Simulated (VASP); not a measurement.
# ZnPb with AM05: from relaxation to properties, part 3 of 4

What structure does ZnPb take at this level, and what are its properties? The cell is invented: it takes the structure of a Materials Project entry for MgCd (space group 166 there), with all of its atoms replaced by other elements, volume scaled by an estimate. It may not be a known or stable phase.

VASP 6.6.1, plane waves and PAW; the level of theory is named at each step.

So far. Step 3 (Second relaxation): It ends with forces that vanish by symmetry and a pressure of -0.02 GPa. Step 4 (Single point with fields (AM05)): In this run the pressure is 0.05 GPa, small enough to go on. The relaxed cell has a = 3.489, c = 13.285 Å (conventional setting).

**5. Bands along the symmetry lines (AM05)**

Level of this step: AM05; plane waves and PAW (Pb_d, Zn); invented cell (VASP).

Levels along the symmetry lines show where the bands peak and cross; KPOINTS_OPT computes them in the converged potential.

Input file INCAR:

```
SYSTEM = ZnPb
PREC = Accurate
ENCUT = 400
EDIFF = 1E-06
NELM = 100
ISMEAR = 1
SIGMA = 0.2
LREAL = .FALSE.
ALGO = Normal
GGA = AM
LORBIT = 11
LWAVE = .FALSE.
LCHARG = .FALSE.
```

Input file POSCAR:

```
ZnPb
1.0
    1.7443065733      1.0070755543      4.4282740905
   -1.7443065733      1.0070755543      4.4282740905
    0.0000000000     -2.0141511084      4.4282740905
Pb Zn
1 1
Direct
    0.0000000000      0.0000000000      0.0000000000
    0.5000000000      0.5000000000      0.5000000000
```

Input file KPOINTS:

```
Automatic mesh
0
Gamma
8 8 8
0 0 0
```

Input file KPOINTS_OPT:

```
Line mode
16
Line-mode
Reciprocal
  0.00000000   0.00000000   0.00000000 GAMMA
  0.50000000   0.00000000   0.00000000 L

  0.50000000   0.00000000   0.00000000 L
  0.50000000   0.20114640  -0.20114640 B1

  0.79885360   0.50000000   0.20114640 B
  0.50000000   0.50000000   0.50000000 Z

  0.50000000   0.50000000   0.50000000 Z
  0.00000000   0.00000000   0.00000000 GAMMA

  0.00000000   0.00000000   0.00000000 GAMMA
  0.35057320   0.00000000  -0.35057320 X

  0.64942680   0.35057320   0.00000000 Q
  0.50000000   0.50000000   0.00000000 F

  0.50000000   0.50000000   0.00000000 F
  0.64942680   0.64942680   0.20114640 P1

  0.64942680   0.64942680   0.20114640 P1
  0.50000000   0.50000000   0.50000000 Z

  0.50000000   0.00000000   0.00000000 L
  0.79885360   0.35057320   0.35057320 P
```

PAW data sets: Pb_d and Zn (PBE family, release 64).

Launch:

```bash
$ mpirun -np 1 vasp_std
```

The program printed:

```text
[... set-up lines as in an earlier step ...]
 entering main loop
       N       E                     dE             d eps       ncg     rms          rms(c)
[... 12 cycles as in an earlier step ...]
   1 F= -.46376664E+01 E0= -.46382928E+01  d E =0.187939E-02
 Start KPOINTS_OPT (optional k-point list driver)
k-point batch [1-65\144]
       N       E                     dE             ncg
DAV:   1     0.342270241090E+04   -0.30387E+05     2218
DAV:   2    -0.753921430202E+04   -0.10962E+05     2211
DAV:   3    -0.814824772783E+04   -0.60903E+03     2911
DAV:   4    -0.815812703139E+04   -0.98793E+01     2588
DAV:   5    -0.815856726407E+04   -0.44023E+00     3206
DAV:   6    -0.815858513306E+04   -0.17869E-01     2988
DAV:   7    -0.815858534558E+04   -0.21251E-03     3165
DAV:   8    -0.815858535014E+04   -0.45561E-05     1914
DAV:   9    -0.815858535082E+04   -0.68979E-06     1988
[...]
k-point batch [131-144\144]
       N       E                     dE             ncg
DAV:   1     0.410377290149E+05   -0.11213E+05      476
DAV:   2     0.387233090322E+05   -0.23144E+04      476
DAV:   3     0.386090042069E+05   -0.11430E+03      632
DAV:   4     0.386073517421E+05   -0.16525E+01      576
DAV:   5     0.386072904638E+05   -0.61278E-01      576
DAV:   6     0.386072854610E+05   -0.50029E-02      686
DAV:   7     0.386072854368E+05   -0.24126E-04      591
DAV:   8     0.386072854365E+05   -0.36210E-06      375
```

Wall time 2.7 min (1 MPI rank of AMD EPYC 7R43, shared host); peak memory 0.16 GiB.

OUTCAR, selected parts (step 5):

```text
   NELECT =      26.0000    total number of electrons

 E-fermi :   5.5565

[... 20 parts as in an earlier step ...]

[... 2 further parts left out ...]
```

Spin-orbit coupling is off here; with elements this heavy it splits and shifts levels by tenths of an eV or more.

The electronic bands at the labelled points (eV, zero at the Fermi level; # counts the bands kept):

| point | #5 | #6 | #7 | #8 | #9 | #10 |
| --- | --- | --- | --- | --- | --- | --- |
| Γ | -7.22 | -7.22 | -2.33 | -1.56 | 5.71 | 5.71 |
| 0.47 of the way | -7.26 | -7.21 | -2.47 | -0.11 | 1.20 | 4.52 |
| L | -7.30 | -7.12 | -4.93 | 0.12 | 1.00 | 3.52 |
| 0.47 of the way | -7.23 | -6.99 | -4.50 | 0.07 | 0.49 | 1.49 |
| B1 | -7.21 | -6.42 | -2.98 | -2.85 | -2.00 | 2.39 |
| jump to B | -7.21 | -6.42 | -2.98 | -2.85 | -2.00 | 2.39 |
| 0.47 of the way | -7.20 | -7.09 | -5.62 | -0.12 | 1.19 | 5.90 |
| Z | -7.24 | -7.24 | -6.96 | 6.18 | 6.18 | 7.56 |
| 0.53 of the way | -7.23 | -7.23 | -5.25 | 2.32 | 5.88 | 5.88 |
| Γ | -7.22 | -7.22 | -2.33 | -1.56 | 5.71 | 5.71 |
| 0.53 of the way | -7.26 | -7.12 | -1.89 | -0.50 | 1.10 | 1.83 |
| X | -7.24 | -6.45 | -3.22 | -2.85 | -0.71 | 0.33 |
| jump to Q | -7.24 | -6.45 | -3.22 | -2.85 | -0.71 | 0.33 |
| 0.47 of the way | -7.17 | -6.39 | -3.81 | -1.87 | -1.74 | 0.44 |
| F | -7.12 | -6.41 | -4.22 | -2.18 | -1.51 | 1.91 |
| 0.47 of the way | -7.12 | -6.46 | -4.18 | -2.82 | -0.65 | 1.98 |
| P1 | -7.12 | -6.64 | -4.16 | -3.34 | 0.80 | 2.25 |
| 0.47 of the way | -7.21 | -7.15 | -5.97 | 0.13 | 3.63 | 4.49 |
| Z | -7.24 | -7.24 | -6.96 | 6.18 | 6.18 | 7.55 |
| jump to L | -7.30 | -7.12 | -4.93 | 0.12 | 1.00 | 3.52 |
| 0.47 of the way | -7.15 | -7.12 | -4.77 | -1.69 | 2.60 | 2.98 |
| P | -7.12 | -6.64 | -4.16 | -3.34 | 0.80 | 2.25 |

Of the projections kept (Pb, Zn), the largest for each band there; the rest of the weight can lie on other orbitals:

| point | #5 | #6 | #7 | #8 | #9 | #10 |
| --- | --- | --- | --- | --- | --- | --- |
| Γ | Zn 1.00 | Zn 1.00 | Pb 0.66 | Zn 0.63 | Pb 0.77 | Pb 0.77 |
| L | Zn 1.00 | Zn 1.00 | Zn 0.65 | Pb 0.61 | Zn 0.65 | Pb 0.92 |
| B1 | Zn 1.00 | Zn 0.62 | Zn 0.68 | Pb 0.76 | Zn 0.51 | Pb 0.58 |
| B | Zn 1.00 | Zn 0.62 | Zn 0.68 | Pb 0.76 | Zn 0.51 | Pb 0.58 |
| Z | Zn 1.00 | Zn 1.00 | Zn 0.81 | Pb 0.92 | Pb 0.92 | Zn 0.57 |
| Γ | Zn 1.00 | Zn 1.00 | Pb 0.66 | Zn 0.63 | Pb 0.77 | Pb 0.77 |

The electronic bands as a text plot (rows in eV, shown from -8.0 to 7.6 only; labels by their first letter):

```
    7.2 |                    ***                            *
    6.6 |                  **   *                          *
    5.9 |*                     *******                    * *
    5.3 |***              *   *       *                  * *
    4.6 |   *                 *  *    **                  *
    4.0 | *  *           *   *         **               ** *
    3.4 |  *  ****      *    *           *              *    **
    2.7 |              *    *     *                   **  *   ***
    2.1 |   * **  *   *    *            * *        ****        *
    1.4 |    *  *  ***      *            *****    *          *  *
    0.8 |        ****     **       *         **  *       *
    0.1 |        ***                           **    *       *
   -0.5 |   *****   **   **         *     **  **    *   *
   -1.2 |***          *               ****  **  *             *
   -1.8 |            * ***           * *  *      ***   *
   -2.5 |*****        * *            **    *  * *  **          *
   -3.1 |     *       ***           *       *  *     **         *
   -3.8 |      *     *                       ** **
   -4.4 |       *  **    *         *              *****        **
   -5.1 |        **       *                            *     **
   -5.7 |                  *      *                     *
   -6.4 |            ****   **   *            ********   **
   -7.0 |********************************************************
   -7.7 |** ************     **********  *******  ***************
         Γ       L    B|B      Z     Γ        X|Q  F P      Z|L P
```

There is no gap at this level.

**6. Total and projected DOS (AM05)**

A density of states needs more k-points than a total energy; ISMEAR = -5 takes tetrahedra, and LORBIT projects the states on the PAW spheres. The mesh is finer than in the run before.

Changes to INCAR since step 5:

```diff
@@ -5,3 +5,3 @@
 NELM = 100
-ISMEAR = 1
+ISMEAR = -5
 SIGMA = 0.2
@@ -13 +13,2 @@
 LCHARG = .FALSE.
+NEDOS = 2001
```

POSCAR is that of step 5.

Input file KPOINTS:

```
Automatic mesh
0
Gamma
11 11 11
0 0 0
```

Launch:

```bash
$ mpirun -np 1 vasp_std
```

The program printed:

```text
[... set-up lines as in an earlier step ...]
 entering main loop
       N       E                     dE             d eps       ncg     rms          rms(c)
DAV:   2     0.407983399344E+01   -0.16631E+03   -0.16465E+03  4989   0.357E+02
DAV:   3    -0.458891502873E+01   -0.86687E+01   -0.86358E+01  6191   0.973E+01
DAV:   4    -0.473561664342E+01   -0.14670E+00   -0.14657E+00  5867   0.134E+01
DAV:   5    -0.474134381444E+01   -0.57272E-02   -0.57270E-02  6344   0.243E+00    0.199E+00
DAV:   6    -0.462483792224E+01    0.11651E+00   -0.66131E-01  5502   0.139E+01    0.165E+00
DAV:   7    -0.461705475138E+01    0.77832E-02   -0.46261E-02  5673   0.315E+00    0.766E-01
DAV:   8    -0.461395760659E+01    0.30971E-02   -0.65969E-03  6535   0.117E+00    0.109E-01
DAV:   9    -0.461393020973E+01    0.27397E-04   -0.76213E-04  6914   0.441E-01    0.277E-02
DAV:  10    -0.461390521805E+01    0.24992E-04   -0.13182E-04  5533   0.146E-01    0.115E-02
DAV:  11    -0.461388926775E+01    0.15950E-04   -0.18871E-05  7482   0.624E-02    0.325E-03
DAV:  12    -0.461388856557E+01    0.70218E-06   -0.19500E-06  4069   0.191E-02
   1 F= -.46138886E+01 E0= -.46138886E+01  d E =0.000000E+00
 -----------------------------------------------------------------------------
|                                                                             |
|           W    W    AA    RRRRR   N    N  II  N    N   GGGG   !!!           |
|           W    W   A  A   R    R  NN   N  II  NN   N  G    G  !!!           |
|           W    W  A    A  R    R  N N  N  II  N N  N  G       !!!           |
|           W WW W  AAAAAA  RRRRR   N  N N  II  N  N N  G  GGG   !            |
|           WW  WW  A    A  R   R   N   NN  II  N   NN  G    G                |
|           W    W  A    A  R    R  N    N  II  N    N   GGGG   !!!           |
|                                                                             |
|     Tetrahedron method does not include variations of the Fermi             |
|     occupations, so forces and stress will be inaccurate. We suggest        |
|     using a different smearing scheme ISMEAR = 1 or 2 for metals in         |
|     relaxations.                                                            |
|                                                                             |
 -----------------------------------------------------------------------------
```

It took 2.4 min on 1 MPI rank; peak memory 0.19 GiB.

From OUTCAR (step 6):

```text
   k-points           NKPTS =    146   k-points in BZ     NKDIM =    146   number of bands    NBANDS=     17

   NELECT =      26.0000    total number of electrons

 E-fermi :   5.4150

 k-point     1 :       0.0000    0.0000    0.0000
  band No.  band energies     occupation
    ...
      9      -1.7236      2.00000
     10      -1.6629      2.00000
     11      -1.6629      2.00000
     12       3.2281      2.00000
     13       4.0023      2.00000
     14      11.2674      0.00000
     15      11.2674      0.00000
     16      14.7648      0.00000
     17      14.9234      0.00000

  Total        0.0262312      0.0262311      0.0471254      0.0000000      0.0000000      0.0000000
  in kB        0.9004453      0.9004448      1.6176880      0.0000000      0.0000000      0.0000000
  external PRESSURE =       1.1395260 kB  Pullay stress =       0.0000000 kB

 POSITION                                       TOTAL-FORCE (eV/Angst)
 -----------------------------------------------------------------------------------
      0.00000      0.00000      0.00000        -0.000000      0.000000      0.000000
      0.00000      0.00000      6.64241         0.000000     -0.000000     -0.000000
 -----------------------------------------------------------------------------------
    total drift:                               -0.000000      0.000000      0.000000

  FREE ENERGIE OF THE ION-ELECTRON SYSTEM (eV)
  ---------------------------------------------------
  free  energy   TOTEN  =        -4.6138885656 eV

  energy  without entropy=       -4.6138885656  energy(sigma->0) =       -4.61388857

[... 6 parts as in an earlier step ...]

[... 10 further parts left out ...]
```

With tetrahedra the forces and stress of a metal are not exact derivatives of the energy.

This step gave:

```
irreducible k-points   : 146
free energy (TOTEN)    : -4.614 eV
Fermi energy           : 5.415 eV
pressure               : 0.1140 GPa
DOS at the Fermi level : 0.8702 states/eV/cell
```

The density of states has structure finer than the step of the table below, so its rows give means over 0.5 eV, whole bins alone (the curve runs from -12.0 to 3.21 eV). Peaks (eV: height): total -7.16: 47.9; Zn d -7.16: 45.9.

States under -12.0 eV and over 3.2 eV are left out. Table of density of states by energy, zero at the Fermi level; means over each step; values in states/eV/cell:

| energy (eV) | total | Zn d |
| --- | --- | --- |
| -11.5 | 0.0244 | 1.2e-4 |
| -11.0 | 0.226 | 0.00137 |
| -10.5 | 0.420 | 0.00434 |
| -10.0 | 0.479 | 0.0115 |
| -9.5 | 0.522 | 0.0271 |
| -9.0 | 0.629 | 0.0673 |
| -8.5 | 1.08 | 0.239 |
| -8.0 | 0.619 | 0.175 |
| -7.5 | 1.77 | 1.65 |
| -7.0 | 17.6 | 16.7 |
| -6.5 | 1.17 | 0.748 |
| -6.0 | 0.137 | 0.00690 |
| -5.5 | 0.180 | 0.00719 |
| -5.0 | 0.225 | 0.00820 |
| -4.5 | 0.468 | 0.0256 |
| -4.0 | 0.891 | 0.0409 |
| -3.5 | 1.01 | 0.0373 |
| -3.0 | 0.605 | 0.0190 |
| -2.5 | 0.678 | 0.0153 |
| -2.0 | 0.726 | 0.0152 |
| -1.5 | 0.626 | 0.0150 |
| -1.0 | 0.902 | 0.0225 |
| -0.5 | 1.01 | 0.0260 |
| 0.0 | 0.862 | 0.0245 |
| 0.5 | 0.607 | 0.0140 |
| 1.0 | 0.836 | 0.0205 |
| 1.5 | 1.00 | 0.0246 |
| 2.0 | 1.06 | 0.0252 |
| 2.5 | 1.10 | 0.0264 |

The finer mesh and the other smearing move the Fermi level by -0.14 eV from the 8×8×8 run, one measure of the sampling error in the zero of the bands above.

**7. Independent-particle dielectric function (AM05)**

LOPTICS sums transitions from filled to empty bands. NBANDS is raised for it.

Changes to INCAR since step 6:

```diff
@@ -5,3 +5,3 @@
 NELM = 100
-ISMEAR = -5
+ISMEAR = 1
 SIGMA = 0.2
@@ -13,2 +13,5 @@
 LCHARG = .FALSE.
-NEDOS = 2001
+LOPTICS = .TRUE.
+NEDOS = 1500
+CSHIFT = 0.1
+NBANDS = 29
```

POSCAR is that of step 6.

KPOINTS is that of step 6.

Launch:

```bash
$ mpirun -np 1 vasp_std
```

The program printed:

```text
[... set-up lines as in an earlier step ...]
 entering main loop
       N       E                     dE             d eps       ncg     rms          rms(c)
DAV:   1     0.213882927689E+03    0.21388E+03   -0.98055E+03  8803   0.990E+02
DAV:   2     0.130370264503E+02   -0.20085E+03   -0.18961E+03  8564   0.274E+02
DAV:   3    -0.434241889883E+01   -0.17379E+02   -0.17233E+02  9725   0.856E+01
DAV:   4    -0.473203565645E+01   -0.38962E+00   -0.38932E+00  9985   0.130E+01
DAV:   5    -0.474308611482E+01   -0.11050E-01   -0.11049E-01 11088   0.217E+00    0.198E+00
DAV:   6    -0.462816658433E+01    0.11492E+00   -0.35662E-01 10690   0.811E+00    0.162E+00
DAV:   7    -0.461913549359E+01    0.90311E-02   -0.25452E-02 10656   0.178E+00    0.759E-01
DAV:   8    -0.461568776420E+01    0.34477E-02   -0.55129E-03 12196   0.678E-01    0.981E-02
DAV:   9    -0.461564041053E+01    0.47354E-04   -0.58851E-04 12169   0.248E-01    0.286E-02
DAV:  10    -0.461563263713E+01    0.77734E-05   -0.72047E-05 10321   0.742E-02    0.142E-02
DAV:  11    -0.461563256795E+01    0.69178E-07   -0.58248E-06 11863   0.198E-02
   1 F= -.46156326E+01 E0= -.46155409E+01  d E =-.274958E-03
 optical routines
 imaginary and real dielectric function
 recalculating local potential from charge density
 direction            1
 direction            2
 direction            3
```

It took 4 min on 1 MPI rank; peak memory 0.37 GiB.

From OUTCAR (step 7):

```text
   k-points           NKPTS =    146   k-points in BZ     NKDIM =    146   number of bands    NBANDS=     29

   NELECT =      26.0000    total number of electrons

 E-fermi :   5.4644

 k-point     1 :       0.0000    0.0000    0.0000
  band No.  band energies     occupation
    ...
      9      -1.7193      2.00000
     10      -1.6577      2.00000
     11      -1.6577      2.00000
     12       3.2270      2.00000
     13       4.0029      2.00000
     14      11.2660      0.00000
     15      11.2660      0.00000
     16      14.7672      0.00000
     17      14.9239      0.00000
     18      14.9239      0.00000
    ...

  Total        0.0820120      0.0820119     -0.0510576      0.0000000     -0.0000000      0.0000000
  in kB        2.8152523      2.8152505     -1.7526707      0.0000000     -0.0000000      0.0000000
  external PRESSURE =       1.2926107 kB  Pullay stress =       0.0000000 kB

  FREE ENERGIE OF THE ION-ELECTRON SYSTEM (eV)
  ---------------------------------------------------
  free  energy   TOTEN  =        -4.6156325680 eV

  energy  without entropy=       -4.6153576100  energy(sigma->0) =       -4.61554092

 plasma frequency squared (from intraband transitions) (eV^2)
  --------------------------------------------------------------------------------------
      62.041       0.000       0.000
       0.000      62.041       0.000
       0.000       0.000     121.461

[... 8 parts as in an earlier step ...]

[... 9 further parts left out ...]
```

The imaginary part turns negative at the lowest energies, an artefact of Methfessel-Paxton occupations outside 0 and 1. These are independent-particle spectra without excitons or local fields, and fine structure depends on the mesh and on CSHIFT. The intraband (Drude) part is not in this spectrum.

Numbers from this step:

- SCF cycles: 11
- bands: 29
- free energy (TOTEN): -4.616 eV
- energy at zero smearing: -4.616 eV
- Fermi energy: 5.464 eV
- pressure: 0.1293 GPa

Imaginary dielectric function against photon energy; read off at these points:

| photon energy (eV) | xx | zz |
| --- | --- | --- |
| 0 | 0 | 0 |
| 1 | 31.7 | 41.2 |
| 2 | 25.6 | 35.3 |
| 3 | 8.72 | 10.0 |
| 4 | 5.24 | 4.26 |
| 5 | 1.95 | 1.44 |
| 6 | 1.26 | 0.980 |
| 7 | 0.659 | 0.719 |
| 8 | 0.636 | 0.844 |
| 9 | 0.740 | 0.773 |
| 10 | 0.702 | 0.607 |
| 11 | 0.607 | 0.495 |
| 12 | 0.419 | 0.341 |
| 13 | 0.388 | 0.317 |
| 14 | 0.390 | 0.325 |
| 15 | 0.428 | 0.343 |
| 16 | 0.355 | 0.314 |
| 17 | 0.519 | 0.560 |
| 18 | 0.461 | 0.424 |
| 19 | 0.478 | 0.542 |
| 20 | 0.458 | 0.499 |
| 21 | 0.385 | 0.417 |
| 22 | 0.376 | 0.395 |
| 23 | 0.363 | 0.318 |
| 24 | 0.376 | 0.260 |

Real dielectric function against photon energy:

| photon energy (eV) | xx | zz |
| --- | --- | --- |
| 0 | 19.0 | 26.5 |
| 1 | 23.4 | 47.3 |
| 2 | 0.652 | -2.32 |
| 3 | -4.08 | -8.36 |
| 4 | -4.25 | -7.15 |
| 5 | -2.74 | -3.02 |
| 6 | -1.65 | -1.75 |
| 7 | -0.567 | -0.610 |
| 8 | -0.0628 | -0.172 |
| 9 | 0.221 | 0.00988 |
| 10 | 0.493 | 0.0552 |
| 11 | 0.171 | 0.269 |
| 12 | 0.454 | 0.418 |
| 13 | 0.589 | 0.533 |
| 14 | 0.746 | 0.687 |
| 15 | 0.691 | 0.757 |
| 16 | 0.784 | 0.824 |
| 17 | 0.940 | 1.03 |
| 18 | 0.817 | 0.778 |
| 19 | 0.841 | 0.904 |
| 20 | 0.778 | 0.732 |
| 21 | 0.762 | 0.729 |
| 22 | 0.836 | 0.740 |
| 23 | 0.866 | 0.759 |
| 24 | 0.859 | 0.826 |

**8. Elastic tensor by finite strains (AM05)**

IBRION = 6 with ISIF = 3 strains the cell both ways at fixed fractional positions, and adds the ions' share afterwards from the force constants. Stress converges slowly with the basis, so the cutoff is raised.

Input file INCAR:

```
SYSTEM = ZnPb
PREC = Accurate
ENCUT = 500
EDIFF = 1E-07
NELM = 100
ISMEAR = 1
SIGMA = 0.2
LREAL = .FALSE.
ALGO = Normal
GGA = AM
LORBIT = 11
LWAVE = .FALSE.
LCHARG = .FALSE.
IBRION = 6
NFREE = 2
POTIM = 0.015
ISIF = 3
NSW = 1
```

POSCAR is that of step 7.

Input file KPOINTS:

```
Automatic mesh
0
Gamma
8 8 8
0 0 0
```

Launch:

```bash
$ mpirun -np 1 vasp_std
```

The program printed:

```text
[... set-up lines as in an earlier step ...]
 entering main loop
       N       E                     dE             d eps       ncg     rms          rms(c)
DAV:   1     0.184913430845E+03    0.18491E+03   -0.13137E+04  2210   0.197E+03
DAV:   2     0.490284620514E+01   -0.18001E+03   -0.17809E+03  2218   0.383E+02
DAV:   3    -0.459413228075E+01   -0.94970E+01   -0.94645E+01  2756   0.104E+02
DAV:   4    -0.476132581476E+01   -0.16719E+00   -0.16715E+00  2629   0.145E+01
[...]
DAV:  11    -0.463916970817E+01    0.63714E-06   -0.17164E-05  3347   0.579E-02    0.349E-03
DAV:  12    -0.463916985155E+01   -0.14339E-06   -0.16886E-06  2442   0.161E-02    0.203E-03
DAV:  13    -0.463916984621E+01    0.53369E-08   -0.92722E-08  1640   0.407E-03
   1 F= -.46391698E+01 E0= -.46397967E+01  d E =0.188058E-02
[... from here on, the cycles between the ionic steps are left out ...]
   2 F= -.46381185E+01 E0= -.46385284E+01  d E =0.122968E-02
   3 F= -.46359831E+01 E0= -.46366107E+01  d E =0.188288E-02
   4 F= -.46380911E+01 E0= -.46385183E+01  d E =0.128169E-02
   5 F= -.46360027E+01 E0= -.46365682E+01  d E =0.169636E-02
   6 F= -.46373276E+01 E0= -.46381312E+01  d E =0.241090E-02
   7 F= -.46348156E+01 E0= -.46348333E+01  d E =0.529968E-04
[...]
hard stop encountered!  aborting job ...
[...]
|     The electronic self-consistency was not achieved in the given           |
[...]
soft stop encountered!  aborting job ...
   8 F= -.46424740E+01 E0= -.46430160E+01  d E =0.162604E-02
 deleting file STOPCAR
```

Elapsed: 21 min, on 1 MPI rank; peak memory 0.35 GiB.

The run was stopped at its time limit, by a STOPCAR file.

More ranks or a longer limit would be the way on.

(Part 3 of 4 ends here.)

[Lines on the potential files, build, host, timing and source positions are cut from VASP's logs without a mark.]

[Logs are printed without paths, hosts, clocks, repeated set-up lines and the standing remarks that a program may print on its own settings, such as how far it seeks lower states.]

[Hosts, paths, dates, database ids (printed as entryN), source tags and the programs' standing remarks are cut or masked in the printed files.]

[A measured line is paired with the nearest computed mode of its activity, which favours agreement.]

[In band tables of VASP the shares of atoms and orbitals are scaled to a sum of 1 inside the atoms' spheres.]
